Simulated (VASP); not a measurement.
These are PBE GGA, VASP's PBE PAW potentials (set 64) (plane waves; VASP) values and carry that method's errors.

A VASP calculation is set up with these files.

KPOINTS:
```
Automatic mesh
0
Gamma
1 1 1
0 0 0
```

POSCAR:
```
Ga32As31P
1
   11.5222104212    -0.0000000000    -0.0000000000
   -0.0000000000    11.5222104212     0.0000000000
    0.0000000000     0.0000000000    11.5222104212
Ga As P
32 31 1
Direct
  0.5000000000   0.0000000000   0.0000000000
  0.7500000000   0.2500000000   0.0000000000
  0.7500000000   0.0000000000   0.2500000000
  0.0000000000   0.0000000000   0.0000000000
  0.2500000000   0.2500000000   0.0000000000
  0.5000000000   0.5000000000   0.0000000000
  0.7500000000   0.7500000000   0.0000000000
  0.2500000000   0.0000000000   0.2500000000
  0.5017910000   0.2543520000   0.2512100000
  0.7456170000   0.4962150000   0.2506040000
  0.5000000000   0.0000000000   0.5000000000
  0.7462370000   0.2480720000   0.4963340000
  0.7500000000   0.0000000000   0.7500000000
  0.0000000000   0.5000000000   0.0000000000
  0.2500000000   0.7500000000   0.0000000000
  0.0000000000   0.2500000000   0.2500000000
  0.2500000000   0.5000000000   0.2500000000
  0.5000000000   0.7500000000   0.2500000000
  0.0000000000   0.0000000000   0.5000000000
  0.2500000000   0.2500000000   0.5000000000
  0.4981490000   0.5003530000   0.4965860000
  0.7500000000   0.7500000000   0.5000000000
  0.2500000000   0.0000000000   0.7500000000
  0.5000000000   0.2500000000   0.7500000000
  0.7500000000   0.5000000000   0.7500000000
  0.0000000000   0.7500000000   0.2500000000
  0.0000000000   0.5000000000   0.5000000000
  0.2500000000   0.7500000000   0.5000000000
  0.0000000000   0.2500000000   0.7500000000
  0.2500000000   0.5000000000   0.7500000000
  0.5000000000   0.7500000000   0.7500000000
  0.0000000000   0.7500000000   0.7500000000
  0.6250000000   0.1250000000   0.1250000000
  0.8750000000   0.3750000000   0.1250000000
  0.8750000000   0.1250000000   0.3750000000
  0.1250000000   0.1250000000   0.1250000000
  0.3750000000   0.3750000000   0.1250000000
  0.6250000000   0.6250000000   0.1250000000
  0.8750000000   0.8750000000   0.1250000000
  0.3750000000   0.1250000000   0.3750000000
  0.8750000000   0.6250000000   0.3750000000
  0.6250000000   0.1250000000   0.6250000000
  0.8750000000   0.3750000000   0.6250000000
  0.8750000000   0.1250000000   0.8750000000
  0.1250000000   0.6250000000   0.1250000000
  0.3750000000   0.8750000000   0.1250000000
  0.1250000000   0.3750000000   0.3750000000
  0.3750000000   0.6250000000   0.3750000000
  0.6250000000   0.8750000000   0.3750000000
  0.1250000000   0.1250000000   0.6250000000
  0.3750000000   0.3750000000   0.6250000000
  0.6250000000   0.6250000000   0.6250000000
  0.8750000000   0.8750000000   0.6250000000
  0.3750000000   0.1250000000   0.8750000000
  0.6250000000   0.3750000000   0.8750000000
  0.8750000000   0.6250000000   0.8750000000
  0.1250000000   0.8750000000   0.3750000000
  0.1250000000   0.6250000000   0.6250000000
  0.3750000000   0.8750000000   0.6250000000
  0.1250000000   0.3750000000   0.8750000000
  0.3750000000   0.6250000000   0.8750000000
  0.6250000000   0.8750000000   0.8750000000
  0.1250000000   0.8750000000   0.8750000000
  0.6207370000   0.3718100000   0.3762860000
```

### INCAR
```
# general
SYSTEM  = Ga32As31P
PREC    = Normal
ENCUT   = 400
LREAL   = Auto
LASPH   = .TRUE.
ISYM    = 0
NELECT  = 258.0

# electronic loop
EDIFF   = 1E-5
NELM    = 100
NELMIN  = 4
ALGO    = Fast
LMAXMIX = 4

# smearing
ISMEAR  = 0
SIGMA   = 0.05

# functional
GGA     = PE

# ions
IBRION  = 2
NSW     = 60
ISIF    = 2
EDIFFG  = -0.03

# output
LWAVE   = .TRUE.
LCHARG  = .FALSE.
```

POTCAR, in this order: Ga As P (PBE.64 set). Program: vasp_gam.

What VASP printed:

### OSZICAR
```
       N       E                     dE             d eps       ncg     rms          rms(c)
DAV:   1     0.154919416819E+04    0.15492E+04   -0.93405E+04   324   0.112E+03
DAV:   2    -0.672863229799E+02   -0.16165E+04   -0.15302E+04   416   0.201E+02
DAV:   3    -0.255307147187E+03   -0.18802E+03   -0.18320E+03   392   0.719E+01
DAV:   4    -0.261378163102E+03   -0.60710E+01   -0.60178E+01   376   0.134E+01
DAV:   5    -0.261526577448E+03   -0.14841E+00   -0.14777E+00   400   0.207E+00    0.213E+01
RMM:   6    -0.255686315506E+03    0.58403E+01   -0.85728E+00   324   0.403E+00    0.125E+01
RMM:   7    -0.254937124165E+03    0.74919E+00   -0.12294E+01   324   0.472E+00    0.297E+00
RMM:   8    -0.254841062119E+03    0.96062E-01   -0.21400E+00   324   0.251E+00    0.103E+00
RMM:   9    -0.254785245850E+03    0.55816E-01   -0.26449E-01   328   0.850E-01    0.284E-01
RMM:  10    -0.254794387878E+03   -0.91420E-02   -0.56366E-02   326   0.364E-01    0.319E-01
RMM:  11    -0.254789775222E+03    0.46127E-02   -0.20999E-02   324   0.235E-01    0.744E-02
RMM:  12    -0.254790504442E+03   -0.72922E-03   -0.49118E-03   325   0.108E-01    0.105E-01
RMM:  13    -0.254790103247E+03    0.40120E-03   -0.63942E-04   324   0.489E-02    0.494E-02
RMM:  14    -0.254790045950E+03    0.57296E-04   -0.57665E-04   328   0.329E-02    0.313E-03
RMM:  15    -0.254790057617E+03   -0.11667E-04   -0.88804E-05   306   0.154E-02    0.667E-03
RMM:  16    -0.254790059966E+03   -0.23490E-05   -0.13173E-05   198   0.601E-03
   1 F= -.25479006E+03 E0= -.25479006E+03  d E =-.254790E+03
       N       E                     dE             d eps       ncg     rms          rms(c)
DAV:   1    -0.254823334424E+03   -0.33277E-01   -0.94006E-01   360   0.169E+00    0.421E-01
RMM:   2    -0.254829059849E+03   -0.57254E-02   -0.67817E-02   324   0.476E-01    0.125E-01
RMM:   3    -0.254829898097E+03   -0.83825E-03   -0.97671E-03   330   0.195E-01    0.696E-02
RMM:   4    -0.254829927550E+03   -0.29453E-04   -0.15400E-03   333   0.809E-02    0.350E-02
RMM:   5    -0.254829950596E+03   -0.23046E-04   -0.37253E-04   335   0.380E-02    0.132E-02
RMM:   6    -0.254829957475E+03   -0.68794E-05   -0.89450E-05   280   0.173E-02
   2 F= -.25482996E+03 E0= -.25482996E+03  d E =-.398975E-01
       N       E                     dE             d eps       ncg     rms          rms(c)
DAV:   1    -0.254834714661E+03   -0.47641E-02   -0.33502E-01   360   0.101E+00    0.251E-01
RMM:   2    -0.254836761265E+03   -0.20466E-02   -0.24216E-02   324   0.285E-01    0.756E-02
RMM:   3    -0.254837060819E+03   -0.29955E-03   -0.35033E-03   330   0.117E-01    0.410E-02
RMM:   4    -0.254837074707E+03   -0.13888E-04   -0.56424E-04   333   0.486E-02    0.212E-02
RMM:   5    -0.254837082658E+03   -0.79502E-05   -0.13021E-04   309   0.228E-02    0.817E-03
RMM:   6    -0.254837085190E+03   -0.25321E-05   -0.31727E-05   226   0.104E-02
   3 F= -.25483709E+03 E0= -.25483709E+03  d E =-.470252E-01
       N       E                     dE             d eps       ncg     rms          rms(c)
DAV:   1    -0.254837117562E+03   -0.34905E-04   -0.24130E-03   384   0.857E-02    0.221E-02
RMM:   2    -0.254837132731E+03   -0.15168E-04   -0.18027E-04   318   0.246E-02    0.654E-03
RMM:   3    -0.254837135163E+03   -0.24324E-05   -0.27692E-05   212   0.104E-02    0.356E-03
RMM:   4    -0.254837135379E+03   -0.21600E-06   -0.43014E-06   167   0.419E-03
   4 F= -.25483714E+03 E0= -.25483714E+03  d E =-.470754E-01
       N       E                     dE             d eps       ncg     rms          rms(c)
DAV:   1    -0.254843099189E+03   -0.59640E-02   -0.14639E-01   344   0.710E-01    0.168E-01
RMM:   2    -0.254843876223E+03   -0.77703E-03   -0.10605E-02   325   0.190E-01    0.538E-02
RMM:   3    -0.254844038757E+03   -0.16253E-03   -0.18632E-03   344   0.802E-02    0.354E-02
RMM:   4    -0.254844031848E+03    0.69099E-05   -0.21869E-04   326   0.308E-02    0.162E-02
RMM:   5    -0.254844036476E+03   -0.46288E-05   -0.71202E-05   291   0.160E-02
   5 F= -.25484404E+03 E0= -.25484404E+03  d E =-.690110E-02
       N       E                     dE             d eps       ncg     rms          rms(c)
DAV:   1    -0.254845167829E+03   -0.11360E-02   -0.15579E-01   360   0.733E-01    0.177E-01
RMM:   2    -0.254846033712E+03   -0.86588E-03   -0.11612E-02   325   0.198E-01    0.568E-02
RMM:   3    -0.254846213084E+03   -0.17937E-03   -0.20266E-03   344   0.838E-02    0.377E-02
RMM:   4    -0.254846205921E+03    0.71625E-05   -0.24254E-04   327   0.324E-02    0.171E-02
RMM:   5    -0.254846211331E+03   -0.54101E-05   -0.78277E-05   294   0.168E-02
   6 F= -.25484621E+03 E0= -.25484621E+03  d E =-.907595E-02
       N       E                     dE             d eps       ncg     rms          rms(c)
DAV:   1    -0.254846226369E+03   -0.20448E-04   -0.11968E-03   368   0.641E-02    0.144E-02
RMM:   2    -0.254846230010E+03   -0.36406E-05   -0.64471E-05   284   0.149E-02    0.484E-03
RMM:   3    -0.254846230628E+03   -0.61815E-06   -0.10854E-05   184   0.614E-03    0.207E-03
RMM:   4    -0.254846230590E+03    0.38115E-07   -0.13169E-06   121   0.239E-03
   7 F= -.25484623E+03 E0= -.25484623E+03  d E =-.909521E-02
       N       E                     dE             d eps       ncg     rms          rms(c)
DAV:   1    -0.254847485391E+03   -0.12548E-02   -0.56790E-02   344   0.443E-01    0.909E-02
RMM:   2    -0.254847802434E+03   -0.31704E-03   -0.39339E-03   325   0.116E-01    0.284E-02
RMM:   3    -0.254847862165E+03   -0.59732E-04   -0.64522E-04   340   0.483E-02    0.181E-02
RMM:   4    -0.254847862029E+03    0.13576E-06   -0.83506E-05   297   0.189E-02
   8 F= -.25484786E+03 E0= -.25484786E+03  d E =-.163144E-02
       N       E                     dE             d eps       ncg     rms          rms(c)
DAV:   1    -0.254847998142E+03   -0.13598E-03   -0.22382E-02   360   0.278E-01    0.574E-02
RMM:   2    -0.254848125901E+03   -0.12776E-03   -0.15779E-03   325   0.735E-02    0.186E-02
RMM:   3    -0.254848153332E+03   -0.27431E-04   -0.28048E-04   346   0.314E-02    0.126E-02
RMM:   4    -0.254848153570E+03   -0.23787E-06   -0.33869E-05   227   0.121E-02
   9 F= -.25484815E+03 E0= -.25484815E+03  d E =-.192298E-02
```

File OUTCAR:
```
------------------------ aborting loop because EDIFF is reached ----------------------------------------
  FORCE on cell =-STRESS in cart. coord.  units (eV):
  Direction    XX          YY          ZZ          XY          YZ          ZX
  --------------------------------------------------------------------------------------
  Total       29.3820894     29.3968085     29.3993890     -0.0367334     -0.0380422      0.0037650
  in kB       30.7741348     30.7895512     30.7922540     -0.0384737     -0.0398445      0.0039434
  external PRESSURE =      30.7853134 kB  Pullay stress =       0.0000000 kB
  volume of cell :     1529.70
      direct lattice vectors                 reciprocal lattice vectors
    11.522210421  0.000000000  0.000000000     0.086788903  0.000000000  0.000000000
     0.000000000 11.522210421  0.000000000     0.000000000  0.086788903  0.000000000
     0.000000000  0.000000000 11.522210421     0.000000000  0.000000000  0.086788903
  FREE ENERGIE OF THE ION-ELECTRON SYSTEM (eV)
  ---------------------------------------------------
  free  energy   TOTEN  =      -254.8481535699 eV

  energy  without entropy=     -254.8481535699  energy(sigma->0) =     -254.84815357

 reached required accuracy - stopping structural energy minimisation
```
(Selected blocks of OUTCAR.)

**CONTCAR**
```
Ga32As31P
   1.00000000000000
    11.5222104212000005    0.0000000000000000    0.0000000000000000
     0.0000000000000000   11.5222104212000005    0.0000000000000000
     0.0000000000000000    0.0000000000000000   11.5222104212000005
  Ga              As              P
    32    31     1
Direct
     0.4998685266543466    0.0005387707251440    0.0003558990429996
     0.7500813764351624    0.2498176429605769    0.0001571640424523
     0.7498865265584111    0.0001336190498034    0.2497548287882301
     0.0000430520223697    0.0000060949859834    0.9999456943280336
     0.2501963360126332    0.2496951437895909    0.0001720954146674
     0.4999375955587897    0.5002652599799980    0.9999281112355198
     0.7502024593944966    0.7494101293044835    0.0003947736973308
     0.2503145789336784    0.0003787938435308    0.2499275622175720
     0.5024966623755022    0.2530837969381380    0.2527660227815652
     0.7457263867367639    0.4959285993982454    0.2536491821662720
     0.4996737368197005    0.0000962967344208    0.4998477836632300
     0.7461538748826547    0.2524507785382619    0.4965597645627411
     0.7502433163275941    0.0001481088114924    0.7497600261011766
     0.9993266250156743    0.5001752093537403    0.0004413509626114
     0.2499892959324242    0.7500546376894699    0.9999375928060235
     0.9997451566380336    0.2501051767610332    0.2498634661854640
     0.2497408099302111    0.4999802375924807    0.2497848845531389
     0.5001423317144430    0.7500409646971350    0.2496935420702124
     0.9995901135717251    0.0003598503741873    0.5002840877628054
     0.2501610003090246    0.2498220832724274    0.4999895114893581
     0.5020401276051890    0.4973514649170492    0.4968761139335134
     0.7501020339293737    0.7493697308593784    0.4998643481248413
     0.2499512825016707    0.0000018629529333    0.7500393249875943
     0.4999184521714775    0.2501840818837103    0.7497927436716491
     0.7500072164098160    0.4997086816043302    0.7491736906339997
     0.9991164842528082    0.7491976408214236    0.2500668023914638
     0.9990984563810585    0.4999059600311028    0.4999681900227215
     0.2499966466395522    0.7498345027290217    0.5003441779637782
     0.9992253499497404    0.2500715489566612    0.7492057505341930
     0.2501455982051138    0.5001211482562542    0.7497046310843373
     0.4999878230612410    0.7495484484266024    0.7494493172076420
     0.0000344206182485    0.7500079666325126    0.7500159970688638
     0.6247620915071903    0.1258526367672057    0.1257684382042433
     0.8738409725185007    0.3751971048721154    0.1259946421998490
     0.8740924841238681    0.1257621617532791    0.3749862640444947
     0.1249764923897688    0.1249631487027794    0.1250332063010600
     0.3755645224454345    0.3749889058033941    0.1254996085909346
     0.6251570637943117    0.6239999900130989    0.1259124050500610
     0.8749865108258094    0.8749333009962940    0.1250116322628671
     0.3756522488326584    0.1257425439852816    0.3747725254085299
     0.8735761250245133    0.6235682162015017    0.3746023180862375
     0.6248810896765352    0.1255601476874860    0.6242983283206051
     0.8737055224859570    0.3745202138634457    0.6236658974154569
     0.8750290853840750    0.1250612170853852    0.8749550188333461
     0.1248575553627080    0.6250993368001003    0.1249825716530918
     0.3749381437449172    0.8750855335686120    0.1249439548469751
     0.1248636020647810    0.3750286688307738    0.3750813908373458
     0.3754736527038204    0.6245098810721299    0.3748520045687087
     0.6250390589373280    0.8749776728169149    0.3749960774545121
     0.1249681538822024    0.1250931969766962    0.6249753600906349
     0.3755678875480992    0.3751437650804578    0.6242120152402795
     0.6247220826472235    0.6240552291838459    0.6239707633474173
     0.8749331770006327    0.8747963192667615    0.6248761931028814
     0.3750396603265559    0.1250225427449589    0.8749555147827455
     0.6250680305287289    0.3750555921324331    0.8749518248131488
     0.8748587849040887    0.6248405228202156    0.8747659904948873
     0.1247738488867777    0.8749150195415603    0.3748372323741233
     0.1247282982528150    0.6248438792851299    0.6249083164827822
     0.3749990113256862    0.8749857150418940    0.6249947930975254
     0.1247323562824989    0.3749881622623102    0.8750210456431693
     0.3749673236646932    0.6250735661157985    0.8748973613896484
     0.6248826751533791    0.8748917147246258    0.8751352994096939
     0.1250239019192923    0.8749998080637157    0.8750508770387214
     0.6237259323062172    0.3744520530686670    0.3753966971180226
```

The cell is charged, with a uniform compensating background. The supercell is sampled at Γ alone, which is coarse: total energies, pressure and levels can be off, energies of defects by several tenths of an eV.

The cell is a supercell with a defect, built from GaAs (zinc blende): P_As, charge -2. Phosphorus has as many valence electrons as the arsenic it replaces, so the two added electrons fill the lowest conduction-band state of the host at Γ and not a level bound to the defect: this is no true charge state of P_As. The run is not spin-polarised, so no state with unpaired spins was tried.
